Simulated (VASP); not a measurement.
# SnTe with r2SCAN: from relaxation to properties, part 2 of 4

Aim: relax SnTe, then compute properties on the relaxed cell. Left out of this account: 1 further run (core levels: core levels are not valid at this level). The start is a cell from a database of measured crystal structures.

VASP 6.6.1, plane waves and PAW; the level of theory is named at each step.

So far, gap on the k-mesh (eV): step 2 (full relaxation (r2SCAN)) 0.140; step 3 (second relaxation) 0.142. The relaxed cell has a = 6.378 Å (conventional setting).

**4. Single point with fields (r2SCAN)**

Level of this step: r2SCAN; plane waves and PAW (Sn_d, Te) (VASP).

The relaxed cell gets a fresh self-consistent run, on a basis set for its own volume, to fix the density and to check the remaining stress.

The input, INCAR:

```
SYSTEM = SnTe
PREC = Accurate
ENCUT = 400
EDIFF = 1E-06
NELM = 100
ISMEAR = 0
SIGMA = 0.05
LREAL = .FALSE.
ALGO = Normal
METAGGA = R2SCAN
LASPH = .TRUE.
NBANDS = 16
LORBIT = 11
LWAVE = .FALSE.
LCHARG = .TRUE.
ISIF = 2
LELF = .TRUE.
LVHAR = .TRUE.
```

The input, POSCAR:

```
SnTe
1.0
    0.0000000000      3.1889531428      3.1889531428
    3.1889531428      0.0000000000      3.1889531428
    3.1889531428      3.1889531428      0.0000000000
Sn Te
1 1
Direct
    0.0000000000      0.0000000000      0.0000000000
    0.5000000000      0.5000000000      0.5000000000
```

The input, KPOINTS:

```
Automatic mesh
0
Gamma
6 6 6
0 0 0
```

Potentials, in the order of the species: Sn_d and Te (PBE family, release 64).

Run with:

```bash
> mpirun -np 2 vasp_std
```

What it wrote:

```text
[banner, memory and clock lines left out]
running    2 mpi-ranks, on    1 nodes
 distrk:  each k-point on    2 cores,    1 groups
 distr:  one band on    1 cores,    2 groups

 POSCAR found type information on POSCAR SnTe
 POSCAR found :  2 types and       2 ions
 [... a notice as in an earlier step ...]

 LDA part: xc-table for (None), standard interpolation
 POSCAR, INCAR and KPOINTS ok, starting setup
 FFT: planning ... GRIDC
 FFT: planning ... GRID_SOFT
 FFT: planning ... GRID
 WAVECAR not read
 entering main loop
       N       E                     dE             d eps       ncg     rms          rms(c)
DAV:   1     0.739024015525E+02    0.73902E+02   -0.86938E+03   528   0.125E+03
DAV:   2    -0.434864722323E+02   -0.11739E+03   -0.11447E+03   576   0.335E+02
DAV:   3    -0.535175473768E+02   -0.10031E+02   -0.99260E+01   632   0.875E+01
DAV:   4    -0.537859387051E+02   -0.26839E+00   -0.26836E+00   624   0.158E+01
DAV:   5    -0.537981302139E+02   -0.12192E-01   -0.12191E-01   784   0.308E+00    0.451E+00
DAV:   6    -0.506784972602E+02    0.31196E+01   -0.72102E-01   656   0.123E+01    0.315E+00
DAV:   7    -0.506780400183E+02    0.45724E-03   -0.10349E-01   624   0.225E+00    0.101E+00
DAV:   8    -0.506814228402E+02   -0.33828E-02   -0.74068E-03   616   0.680E-01    0.490E-01
DAV:   9    -0.506818536725E+02   -0.43083E-03   -0.13742E-03   608   0.195E-01    0.166E-01
DAV:  10    -0.506819477935E+02   -0.94121E-04   -0.14039E-04   696   0.107E-01    0.564E-02
DAV:  11    -0.506819730134E+02   -0.25220E-04   -0.54646E-05   672   0.644E-02    0.301E-02
DAV:  12    -0.506819725196E+02    0.49389E-06   -0.53131E-06   632   0.346E-02
   1 F= -.50681973E+02 E0= -.50681903E+02  d E =-.138702E-03
```

Run time: 14 s. Hardware: 2 MPI ranks of AMD EPYC 9R45, shared host; peak memory 0.25 GiB; 28 s of CPU time.

OUTCAR, selected parts (step 4):

```text
  LATTYP: Found a face centered cubic cell.
 ALAT       =     6.3779062856

The static configuration has the point symmetry O_h .

 Found     16 irreducible k-points:

   NELECT =      20.0000    total number of electrons

 E-fermi :   6.6331

 k-point     1 :       0.0000    0.0000    0.0000
  band No.  band energies     occupation
    ...
      6      -6.6546      2.00000
      7       1.6788      2.00000
      8       4.1854      2.00000
      9       4.1854      2.00000
     10       4.1854      2.00000
     11       9.9248      0.00000
     12       9.9249      0.00000
     13       9.9249      0.00000
     14      11.6025      0.00000
     15      11.6025      0.00000
    ...

 k-point     2 :       0.1667    0.0000    0.0000
  band No.  band energies     occupation
    ...
      6      -6.4230      2.00000
      7       0.5172      2.00000
      8       4.2362      2.00000
      9       4.2362      2.00000
     10       5.0031      2.00000
     11       8.8649      0.00000
     12       8.8650      0.00000
     13       8.9679      0.00000
     14      11.6104      0.00000
     15      12.1627      0.00000
    ...

  Total        0.0158527      0.0158527      0.0158527     -0.0000000     -0.0000000      0.0000000
  in kB        0.3915979      0.3915979      0.3915979     -0.0000000     -0.0000000      0.0000000
  external PRESSURE =       0.3915979 kB  Pullay stress =       0.0000000 kB

  energy-cutoff  :      400.00
  volume of cell :       64.86
      direct lattice vectors                 reciprocal lattice vectors
     0.000000000  3.188953143  3.188953143    -0.156791266  0.156791266  0.156791266
     3.188953143  0.000000000  3.188953143     0.156791266 -0.156791266  0.156791266
     3.188953143  3.188953143  0.000000000     0.156791266  0.156791266 -0.156791266

 POSITION                                       TOTAL-FORCE (eV/Angst)
 -----------------------------------------------------------------------------------
      0.00000      0.00000      0.00000         0.000000     -0.000000     -0.000000
      3.18895      3.18895      3.18895        -0.000000      0.000000      0.000000
 -----------------------------------------------------------------------------------
    total drift:                               -0.000000      0.000000      0.000000

  FREE ENERGIE OF THE ION-ELECTRON SYSTEM (eV)
  ---------------------------------------------------
  free  energy   TOTEN  =       -50.6819725196 eV

  energy  without entropy=      -50.6818338173  energy(sigma->0) =      -50.68190317

 total charge
# of ion       s       p       d       tot
------------------------------------------
    1        1.351   0.724   9.978  12.053
    2        1.383   2.004   0.027   3.414
--------------------------------------------------
tot          2.735   2.727  10.004  15.467

[... 6 parts as in an earlier step ...]

[... 5 further parts left out ...]
```

Numbers from this step:

```
SCF cycles                     : 12
pressure                       : 0.03916 GPa
gap on the k-mesh              : 0.1421 eV
least direct gap on the k-mesh : 0.1421 eV
```

Valence electrons inside each PAW sphere by angular momentum. Sphere charges, by row:

| atom | s (e) | p (e) | d (e) | tot (e) |
| --- | --- | --- | --- | --- |
| Sn1 | 1.351 | 0.724 | 9.978 | 12.05 |
| Te2 | 1.383 | 2.004 | 0.027 | 3.414 |

ELF in the ac plane of the conventional cell at fractional y = 0.000, with atoms of Sn and Te within 0.2 Å of it. It is the smooth field of the valence electrons, not physical close to the nuclei.

Ten even steps from '0' (0.07) to '9' (0.84), each cell a mean:
```
114348997689963431
234336999999853343
443214799998621234
432001468875300133
653100134442000256
987410233432103689
999732344443225899
899853431124347998
589964421314448996
689963431114348997
999853343234336999
998621234443214799
875300133432001468
442000256653100134
432103689987410233
443225899999732344
124347998899853431
314448996589964421
```
Columns run along a (6.4 Å), rows up along c (6.4 Å), edges of the conventional cell, whose origin can differ from the input's. Atoms in or near the plane, at fractional coordinates: Sn at (0.00, 0.00), Sn at (0.50, 0.50), Te at (0.50, 0.00), Te at (0.00, 0.50).

Electrostatic potential energy in the ac plane of the conventional cell at fractional y = 0.000, with atoms of Sn and Te within 0.2 Å of it. With pseudopotentials it is smooth inside the atoms' cores, unlike the true potential.

Values in eV, 10 rows by 16 columns, each cell a mean:
```
-84 -60 -19  -2   0  -8 -45 -80 -86 -64 -20  -2   0  -8 -42 -78
-18 -10  -2   1   2   0  -5 -16 -19 -10  -2   2   2   0  -6 -15
 -2   0   1   2   3   2   0  -1  -1   0   1   2   3   2   0  -1
-36 -21  -4   1   1  -2 -12 -29 -33 -20  -5   0   1  -1 -12 -31
-94 -74 -25  -2  -1 -10 -51 -89 -94 -71 -24  -2  -1 -11 -55 -90
-86 -64 -20  -2   0  -8 -42 -78 -84 -60 -19  -2   0  -8 -45 -80
-19 -10  -2   2   2   0  -6 -15 -18 -10  -2   1   2   0  -5 -16
 -1   0   1   2   3   2   0  -1  -2   0   1   2   3   2   0  -1
-33 -20  -5   0   1  -1 -12 -31 -36 -21  -4   1   1  -2 -12 -29
-94 -71 -24  -2  -1 -11 -55 -90 -94 -74 -25  -2  -1 -10 -51 -89
```
Columns run along a (6.4 Å; values clipped at the 3rd and 97th percentile), rows up along c (6.4 Å), edges of the conventional cell, whose origin can differ from the input's. Atoms in or near the plane, at fractional coordinates: Sn at (0.00, 0.00), Sn at (0.50, 0.50), Te at (0.50, 0.00), Te at (0.00, 0.50).

Valence density in the ac plane of the conventional cell at fractional y = 0.000, with atoms of Sn and Te within 0.2 Å of it. It is the smooth field of the valence electrons, not physical close to the nuclei.

Values in units of 1e0 e/Å³, 10 rows by 16 columns, each cell a mean:
```
 6.6  3.0  0.6  0.2  0.2  0.4  0.5  0.2  0.1  0.4  0.5  0.3  0.2  0.3  1.7  5.3
 0.6  0.4  0.2  0.1  0.1  0.2  0.3  0.4  0.4  0.4  0.2  0.1  0.1  0.1  0.3  0.5
 0.2  0.2  0.1  0.1  0.1  0.1  0.1  0.2  0.2  0.2  0.1  0.1  0.1  0.1  0.2  0.2
 0.5  0.4  0.3  0.1  0.1  0.2  0.4  1.1  1.3  0.7  0.2  0.1  0.1  0.2  0.4  0.5
-0.1  0.3  0.5  0.3  0.2  0.4  2.2  7.1  8.8  4.1  0.8  0.2  0.2  0.4  0.5  0.1
 0.1  0.4  0.5  0.3  0.2  0.3  1.7  5.3  6.6  3.0  0.6  0.2  0.2  0.4  0.5  0.2
 0.4  0.4  0.2  0.1  0.1  0.1  0.3  0.5  0.6  0.4  0.2  0.1  0.1  0.2  0.3  0.4
 0.2  0.2  0.1  0.1  0.1  0.1  0.2  0.2  0.2  0.2  0.1  0.1  0.1  0.1  0.1  0.2
 1.3  0.7  0.2  0.1  0.1  0.2  0.4  0.5  0.5  0.4  0.3  0.1  0.1  0.2  0.4  1.1
 8.8  4.1  0.8  0.2  0.2  0.4  0.5  0.1 -0.1  0.3  0.5  0.3  0.2  0.4  2.2  7.1
```
Columns run along a (6.4 Å), rows up along c (6.4 Å), edges of the conventional cell, whose origin can differ from the input's. Atoms in or near the plane, at fractional coordinates: Sn at (0.00, 0.00), Sn at (0.50, 0.50), Te at (0.50, 0.00), Te at (0.00, 0.50).

In this run the pressure is 0.04 GPa, small enough to go on.

**5. Band structure (r2SCAN)**

The mesh alone shows little of the dispersion and can miss band extrema, so KPOINTS_OPT adds a path through the symmetry points after the self-consistent cycle.

The input, INCAR:

```
SYSTEM = SnTe
PREC = Accurate
ENCUT = 400
EDIFF = 1E-06
NELM = 100
ISMEAR = 0
SIGMA = 0.05
LREAL = .FALSE.
ALGO = Normal
METAGGA = R2SCAN
LASPH = .TRUE.
NBANDS = 22
LORBIT = 11
LWAVE = .FALSE.
LCHARG = .FALSE.
KPAR = 2
```

POSCAR is that of step 4.

KPOINTS is that of step 4.

The input, KPOINTS_OPT:

```
Line mode
16
Line-mode
Reciprocal
  0.00000000   0.00000000   0.00000000 GAMMA
  0.50000000   0.00000000   0.50000000 X

  0.50000000   0.00000000   0.50000000 X
  0.50000000   0.25000000   0.75000000 W

  0.50000000   0.25000000   0.75000000 W
  0.37500000   0.37500000   0.75000000 K

  0.37500000   0.37500000   0.75000000 K
  0.00000000   0.00000000   0.00000000 GAMMA

  0.00000000   0.00000000   0.00000000 GAMMA
  0.50000000   0.50000000   0.50000000 L

  0.50000000   0.50000000   0.50000000 L
  0.62500000   0.25000000   0.62500000 U

  0.62500000   0.25000000   0.62500000 U
  0.50000000   0.25000000   0.75000000 W

  0.50000000   0.25000000   0.75000000 W
  0.50000000   0.50000000   0.50000000 L

  0.50000000   0.50000000   0.50000000 L
  0.37500000   0.37500000   0.75000000 K

  0.62500000   0.25000000   0.62500000 U
  0.50000000   0.00000000   0.50000000 X
```

Run with:

```bash
> mpirun -np 2 vasp_std
```

What it wrote:

```text
[... set-up lines as in an earlier step ...]
 entering main loop
       N       E                     dE             d eps       ncg     rms          rms(c)
DAV:   1     0.896478623279E+02    0.89648E+02   -0.80748E+03   766   0.916E+02
DAV:   2    -0.390273478897E+02   -0.12868E+03   -0.12365E+03   750   0.293E+02
DAV:   3    -0.533402556286E+02   -0.14313E+02   -0.14211E+02   832   0.775E+01
DAV:   4    -0.537836554834E+02   -0.44340E+00   -0.44322E+00   850   0.143E+01
DAV:   5    -0.537981969887E+02   -0.14542E-01   -0.14541E-01   974   0.261E+00    0.446E+00
DAV:   6    -0.506784441483E+02    0.31198E+01   -0.63379E-01   920   0.896E+00    0.309E+00
DAV:   7    -0.506778926534E+02    0.55149E-03   -0.83136E-02   788   0.165E+00    0.100E+00
DAV:   8    -0.506814861191E+02   -0.35935E-02   -0.77675E-03   886   0.508E-01    0.507E-01
DAV:   9    -0.506818844283E+02   -0.39831E-03   -0.11150E-03   800   0.144E-01    0.167E-01
DAV:  10    -0.506819432877E+02   -0.58859E-04   -0.13668E-04   986   0.886E-02    0.604E-02
DAV:  11    -0.506819727588E+02   -0.29471E-04   -0.52300E-05   818   0.471E-02    0.297E-02
DAV:  12    -0.506819725002E+02    0.25861E-06   -0.55147E-06   892   0.272E-02
   1 F= -.50681973E+02 E0= -.50681903E+02  d E =-.138832E-03
 Start KPOINTS_OPT (optional k-point list driver)
k-point batch [1-16\160]
       N       E                     dE             ncg
DAV:   1     0.116165788382E+02   -0.49161E+04      740
DAV:   2    -0.218730897046E+04   -0.21989E+04      788
DAV:   3    -0.243194779359E+04   -0.24464E+03      826
DAV:   4    -0.243945816146E+04   -0.75104E+01      872
DAV:   5    -0.243972202751E+04   -0.26387E+00      978
DAV:   6    -0.243972812948E+04   -0.61020E-02      940
DAV:   7    -0.243972825950E+04   -0.13002E-03      992
DAV:   8    -0.243972826090E+04   -0.13992E-05      692
DAV:   9    -0.243972826099E+04   -0.90239E-07      614
[...]
k-point batch [145-160\160]
       N       E                     dE             ncg
DAV:   1    -0.218733450072E+03   -0.90967E+04      750
DAV:   2    -0.231472545595E+04   -0.20960E+04      742
DAV:   3    -0.254263633380E+04   -0.22791E+03      864
DAV:   4    -0.254954036731E+04   -0.69040E+01      912
DAV:   5    -0.254978246040E+04   -0.24209E+00      888
DAV:   6    -0.254978966384E+04   -0.72034E-02     1032
DAV:   7    -0.254978984950E+04   -0.18567E-03      906
DAV:   8    -0.254978985070E+04   -0.11989E-05      824
DAV:   9    -0.254978985080E+04   -0.96713E-07      504
```

It took 1.7 min on 2 MPI ranks; peak memory 0.3 GiB.

From OUTCAR (step 5):

```text
   k-points           NKPTS =     16   k-points in BZ     NKDIM =     16   number of bands    NBANDS=     22

   NELECT =      20.0000    total number of electrons

 E-fermi :   6.6332

 k-point     2 :       0.1667    0.0000    0.0000
  band No.  band energies     occupation
    ...
      6      -6.4230      2.00000
      7       0.5172      2.00000
      8       4.2361      2.00000
      9       4.2362      2.00000
     10       5.0031      2.00000
     11       8.8649      0.00000
     12       8.8650      0.00000
     13       8.9679      0.00000
     14      11.6104      0.00000
     15      12.1627      0.00000
    ...

  Total        0.0130157      0.0130157      0.0130157      0.0000000      0.0000000     -0.0000000
  in kB        0.3215158      0.3215158      0.3215158      0.0000000      0.0000000     -0.0000000
  external PRESSURE =       0.3215158 kB  Pullay stress =       0.0000000 kB

 POSITION                                       TOTAL-FORCE (eV/Angst)
 -----------------------------------------------------------------------------------
      0.00000      0.00000      0.00000         0.000000      0.000000      0.000000
      3.18895      3.18895      3.18895         0.000000      0.000000     -0.000000
 -----------------------------------------------------------------------------------
    total drift:                               -0.000000      0.000000      0.000000

  FREE ENERGIE OF THE ION-ELECTRON SYSTEM (eV)
  ---------------------------------------------------
  free  energy   TOTEN  =       -50.6819725002 eV

  energy  without entropy=      -50.6818336678  energy(sigma->0) =      -50.68190308

[... 10 parts as in an earlier step ...]

[... 6 further parts left out ...]
```

Spin-orbit coupling is off here; with elements this heavy it splits and shifts levels by tenths of an eV or more.

Numbers from this step:

```
bands                             : 22
pressure                          : 0.03215 GPa
least gap on mesh and path        : 0.1417 eV
least direct gap on mesh and path : 0.1419 eV
valence top at k                  : 0.5, 0.5, 0.5
least direct gap at k             : 0.5, 0.5, 0.5
```

Electronic bands along the path, in eV, zero at the valence-band top; v1 is the highest filled band, c1 the lowest empty one:

| point | v4 | v3 | v2 | v1 | c1 | c2 | c3 | c4 |
| --- | --- | --- | --- | --- | --- | --- | --- | --- |
| Γ | -4.88 | -2.38 | -2.38 | -2.38 | 3.36 | 3.36 | 3.36 | 5.04 |
| 0.53 of the way | -6.69 | -3.34 | -3.33 | -2.49 | 2.33 | 3.19 | 3.98 | 3.98 |
| X | -6.74 | -5.71 | -3.93 | -3.93 | 2.46 | 4.94 | 4.94 | 6.44 |
| 0.47 of the way | -7.22 | -5.54 | -4.25 | -2.88 | 3.11 | 3.20 | 5.18 | 6.06 |
| W | -7.64 | -4.98 | -4.98 | -1.02 | 0.85 | 4.81 | 4.81 | 6.18 |
| 0.53 of the way | -7.67 | -5.24 | -4.26 | -1.88 | 1.76 | 3.99 | 5.08 | 5.46 |
| K | -7.69 | -5.32 | -3.43 | -2.85 | 2.98 | 3.17 | 4.41 | 5.63 |
| 0.47 of the way | -7.38 | -3.73 | -1.86 | -0.47 | 0.63 | 0.64 | 3.80 | 5.55 |
| Γ | -4.88 | -2.38 | -2.38 | -2.38 | 3.36 | 3.36 | 3.36 | 5.04 |
| 0.47 of the way | -6.75 | -2.27 | -2.27 | -1.15 | 1.70 | 1.70 | 1.84 | 5.32 |
| L | -8.60 | -2.02 | -2.02 | 0.00 | 0.14 | 0.34 | 0.34 | 8.13 |
| 0.47 of the way | -8.35 | -3.70 | -2.63 | -1.66 | 1.30 | 1.52 | 3.12 | 6.39 |
| U | -7.69 | -5.32 | -3.43 | -2.85 | 2.98 | 3.17 | 4.41 | 5.63 |
| 0.47 of the way | -7.67 | -5.24 | -4.26 | -1.88 | 1.76 | 3.99 | 5.08 | 5.46 |
| W | -7.64 | -4.98 | -4.98 | -1.02 | 0.85 | 4.81 | 4.81 | 6.18 |
| 0.47 of the way | -8.18 | -4.05 | -3.69 | -1.11 | 0.56 | 3.18 | 3.77 | 6.21 |
| L | -8.60 | -2.02 | -2.02 | 0.00 | 0.14 | 0.34 | 0.34 | 8.13 |
| 0.47 of the way | -8.35 | -3.70 | -2.63 | -1.66 | 1.30 | 1.52 | 3.12 | 6.39 |
| K | -7.69 | -5.32 | -3.43 | -2.85 | 2.98 | 3.17 | 4.41 | 5.63 |
| jump to U | -7.69 | -5.32 | -3.43 | -2.85 | 2.98 | 3.17 | 4.41 | 5.63 |
| 0.47 of the way | -7.13 | -5.60 | -3.79 | -3.54 | 2.89 | 4.17 | 4.48 | 6.18 |
| X | -6.74 | -5.71 | -3.93 | -3.93 | 2.46 | 4.94 | 4.94 | 6.44 |

Of the projections kept (Sn, Te), the largest for each band there; the rest of the weight can lie on other orbitals:

| point | v4 | v3 | v2 | v1 | c1 | c2 | c3 | c4 |
| --- | --- | --- | --- | --- | --- | --- | --- | --- |
| Γ | Sn 0.66 | Te 0.76 | Te 0.76 | Te 0.76 | Sn 0.77 | Sn 0.77 | Sn 0.77 | Te 0.52 |
| X | Sn 0.90 | Te 0.60 | Te 0.66 | Te 0.66 | Sn 0.52 | Sn 0.61 | Sn 0.61 | Te 0.55 |
| W | Sn 0.92 | Te 0.62 | Te 0.62 | Te 0.75 | Sn 0.86 | Te 0.74 | Te 0.74 | Sn 0.75 |
| K | Sn 0.89 | Te 0.61 | Te 0.69 | Sn 0.50 | Sn 0.64 | Te 0.55 | Sn 0.77 | Te 0.60 |
| Γ | Sn 0.66 | Te 0.76 | Te 0.76 | Te 0.76 | Sn 0.77 | Sn 0.77 | Sn 0.77 | Te 0.52 |
| L | Sn 0.84 | Te 0.93 | Te 0.93 | Sn 0.50 | Sn 0.67 | Sn 0.92 | Sn 0.92 | Te 0.71 |

The path finds the gap of the mesh within 0.02 eV, so the mesh comes close to both band edges.

(Part 2 of 4 ends here.)

[Lines on the potential files, build, host, timing and source positions are cut from VASP's logs without a mark.]

[Logs are printed without paths, hosts, clocks, repeated set-up lines and the standing remarks that a program may print on its own settings, such as how far it seeks lower states.]

[Hosts, paths, dates, database ids (printed as entryN), source tags and the programs' standing remarks are cut or masked in the printed files.]

[A measured line is paired with the nearest computed mode of its activity, which favours agreement.]

[In band tables of VASP the shares of atoms and orbitals are scaled to a sum of 1 inside the atoms' spheres.]
